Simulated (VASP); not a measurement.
Input:

```
CELL_PARAMETERS angstrom
      1.57000    -2.71932     0.00000
      1.57000     2.71932     0.00000
      0.00000     0.00000     3.48000
ATOMIC_POSITIONS crystal
  Hf 0.02902 0.04741 0.00000
  B  0.33333 0.66667 0.50000
  B  0.66667 0.33333 0.50000
```

Method: PBE GGA, VASP's PBE PAW potentials (set 64) (plane waves; VASP). Run with 520 eV cut-off, 9×9×7 Γ-centred mesh, first-order Methfessel-Paxton smearing of 0.10 eV, potentials Hf_pv B.

Task: The ions are relaxed. Which structure does the run end with?

Result: 
```
CELL_PARAMETERS angstrom
      1.57000    -2.71932     0.00000
      1.57000     2.71932     0.00000
      0.00000     0.00000     3.48000
ATOMIC_POSITIONS crystal
  Hf 0.00963 0.01572 0.00000
  B  0.34303 0.68251 0.50000
  B  0.67637 0.34917 0.50000
```
Space group P6/mmm (191), at a tolerance of 0.03 Å.

Task: How much energy does the relaxation gain?

Result: The energy (σ→0) changes by -38.1 meV/atom, in 5 ionic steps.

The compound is HfB2 in the AlB2 type structure. In the starting cell atoms are displaced from their ideal sites. This run relaxes the ions in a fixed cell. Symmetry was kept, so distortions that lower it aren't found.
